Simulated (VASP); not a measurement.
These are PBE GGA, VASP's PBE PAW potentials (set 64) (plane waves; VASP) values and carry that method's errors.

A VASP calculation is set up with these files.

File KPOINTS:
```
K-points
0
gamma
5 5 5
0 0 0
```

**POSCAR**
```
K2S
1
    0.0000000000     3.7233595546     3.7233595546
    3.7233595546    -0.0000000000     3.7233595546
    3.7233595546     3.7233595546     0.0000000000
K S
2 1
Direct
  0.2500000000   0.2500000000   0.2500000000
  0.7500000000   0.7500000000   0.7500000000
  0.0000000000   1.0000000000   0.0000000000
```

INCAR:
```
# general
SYSTEM  =  K2S
PREC    =  Accurate
ENCUT   =  400
LREAL   =  .FALSE.
LASPH   =  .TRUE.

# electronic loop
EDIFF   =  1E-6
NELM    =  100
ALGO    =  Normal

# smearing
ISMEAR  =  0
SIGMA   =  0.05

# functional
GGA     =  PE

# ions
IBRION  =  2
NSW     =  60
ISIF    =  3
EDIFFG  =  -0.02

# output
LWAVE   =  .FALSE.
LCHARG  =  .FALSE.
```

POTCAR, in this order: K_sv S (PBE.64 set). Program: vasp_std.

The run wrote:

File OSZICAR:
```
       N       E                     dE             d eps       ncg     rms          rms(c)
DAV:   1     0.132411229565E+03    0.13241E+03   -0.99020E+03   320   0.105E+03
DAV:   2    -0.732779636307E+00   -0.13314E+03   -0.13252E+03   392   0.297E+02
DAV:   3    -0.106429099374E+02   -0.99101E+01   -0.98899E+01   592   0.639E+01
DAV:   4    -0.108631329258E+02   -0.22022E+00   -0.22019E+00   440   0.913E+00
DAV:   5    -0.108701007643E+02   -0.69678E-02   -0.69678E-02   552   0.110E+00    0.520E+00
DAV:   6    -0.948339171248E+01    0.13867E+01   -0.42362E+00   392   0.864E+00    0.460E+00
DAV:   7    -0.940284407654E+01    0.80548E-01   -0.11022E+00   408   0.381E+00    0.360E+00
DAV:   8    -0.942071548563E+01   -0.17871E-01   -0.23400E-01   360   0.208E+00    0.566E-01
DAV:   9    -0.941450905394E+01    0.62064E-02   -0.69687E-02   400   0.897E-01    0.521E-01
DAV:  10    -0.941983700838E+01   -0.53280E-02   -0.79822E-03   336   0.410E-01    0.794E-02
DAV:  11    -0.942004092912E+01   -0.20392E-03   -0.24700E-03   448   0.170E-01    0.399E-02
DAV:  12    -0.942030301821E+01   -0.26209E-03   -0.81910E-04   344   0.110E-01    0.430E-02
DAV:  13    -0.942030350869E+01   -0.49048E-06   -0.27333E-05   440   0.207E-02    0.224E-02
DAV:  14    -0.942030118044E+01    0.23282E-05   -0.26650E-05   312   0.163E-02    0.357E-03
DAV:  15    -0.942030103724E+01    0.14321E-06   -0.97870E-07   336   0.529E-03
   1 F= -.94203010E+01 E0= -.94203010E+01  d E =-.942030E+01
       N       E                     dE             d eps       ncg     rms          rms(c)
DAV:   1    -0.942443712741E+01   -0.41359E-02   -0.97275E-02   400   0.300E+00    0.443E-01
DAV:   2    -0.942152796231E+01    0.29092E-02   -0.96281E-03   480   0.832E-01    0.173E-01
DAV:   3    -0.942066913127E+01    0.85883E-03   -0.24979E-03   592   0.399E-01    0.140E-01
DAV:   4    -0.942068113142E+01   -0.12000E-04   -0.12200E-04   592   0.496E-02    0.682E-02
DAV:   5    -0.942068138785E+01   -0.25644E-06   -0.14977E-04   600   0.643E-02    0.133E-02
DAV:   6    -0.942068033170E+01    0.10562E-05   -0.22421E-06   320   0.116E-02    0.972E-03
DAV:   7    -0.942067781839E+01    0.25133E-05   -0.14443E-06   272   0.904E-03    0.339E-03
DAV:   8    -0.942067818426E+01   -0.36587E-06   -0.25074E-07   208   0.482E-03
   2 F= -.94206782E+01 E0= -.94206782E+01  d E =-.377147E-03
```

File OUTCAR:
```
------------------------ aborting loop because EDIFF is reached ----------------------------------------
  FORCE on cell =-STRESS in cart. coord.  units (eV):
  Direction    XX          YY          ZZ          XY          YZ          ZX
  --------------------------------------------------------------------------------------
  Total        0.0430914      0.0430914      0.0430914     -0.0000000      0.0000000      0.0000000
  in kB        0.6653330      0.6653330      0.6653330     -0.0000000      0.0000000      0.0000000
  external PRESSURE =       0.6653330 kB  Pullay stress =       0.0000000 kB
  volume of cell :      103.77
      direct lattice vectors                 reciprocal lattice vectors
     0.000000000  3.729729823  3.729729823    -0.134057968  0.134057968  0.134057968
     3.729729823  0.000000000  3.729729823     0.134057968 -0.134057968  0.134057968
     3.729729823  3.729729823 -0.000000000     0.134057968  0.134057968 -0.134057968
  FREE ENERGIE OF THE ION-ELECTRON SYSTEM (eV)
  ---------------------------------------------------
  free  energy   TOTEN  =        -9.4206781843 eV

  energy  without entropy=       -9.4206781843  energy(sigma->0) =       -9.42067818

 reached required accuracy - stopping structural energy minimisation
```
(Selected blocks of OUTCAR.)

CONTCAR:
```
K2S
   1.00000000000000
     0.0000000000000000    3.7297298227682472    3.7297298227682472
     3.7297298227682472    0.0000000000000000    3.7297298227682472
     3.7297298227682472    3.7297298227682472   -0.0000000000000000
  K               S
     2     1
Direct
     0.2500000000000000    0.2500000000000000    0.2500000000000000
     0.7500000000000000    0.7500000000000000    0.7500000000000000
     0.0000000000000000    0.0000000000000000    1.0000000000000000
```

### OUTCAR
```
 val. band max:       -0.4269733558   @ k =  -0.4000   0.4000   0.0000

 cond. band min:       1.9046295858   @ k =   0.0000   0.0000   0.0000


 Fermi energy:        -0.1790229771

 k-point     1 :       0.0000    0.0000    0.0000
  band No.  band energies     occupation
      1     -29.6819      2.00000
      2     -29.6066      2.00000
      3     -13.2685      2.00000
      4     -13.2685      2.00000
      5     -13.2685      2.00000
      6     -13.0452      2.00000
      7     -13.0452      2.00000
      8     -13.0452      2.00000
      9     -10.0161      2.00000
     10      -0.5949      2.00000
     11      -0.5949      2.00000
     12      -0.5949      2.00000
     13       1.9046      0.00000
     14       5.0401      0.00000
     15       5.0401      0.00000
     16       6.9771      0.00000

 k-point     2 :       0.2000    0.0000    0.0000
  band No.  band energies     occupation
      1     -29.6744      2.00000
      2     -29.6135      2.00000
      3     -13.2603      2.00000
      4     -13.2497      2.00000
      5     -13.2497      2.00000
      6     -13.0977      2.00000
      7     -13.0690      2.00000
      8     -13.0690      2.00000
      9      -9.9504      2.00000
     10      -0.8208      2.00000
     11      -0.5542      2.00000
     12      -0.5542      2.00000
     13       2.6357      0.00000
     14       5.0961      0.00000
     15       5.0961      0.00000
     16       6.2566      0.00000

 k-point     3 :       0.4000    0.0000    0.0000
  band No.  band energies     occupation
      1     -29.6551      2.00000
      2     -29.6319      2.00000
      3     -13.2530      2.00000
      4     -13.1982      2.00000
      5     -13.1982      2.00000
      6     -13.1718      2.00000
      7     -13.1287      2.00000
      8     -13.1287      2.00000
      9      -9.8511      2.00000
     10      -1.0066      2.00000
     11      -0.4881      2.00000
     12      -0.4881      2.00000
     13       3.8188      0.00000
...
```

The compound is K2S in the antifluorite structure. This run relaxes it. Symmetry was kept, so distortions that lower it aren't found. The start is the result of an earlier pass.
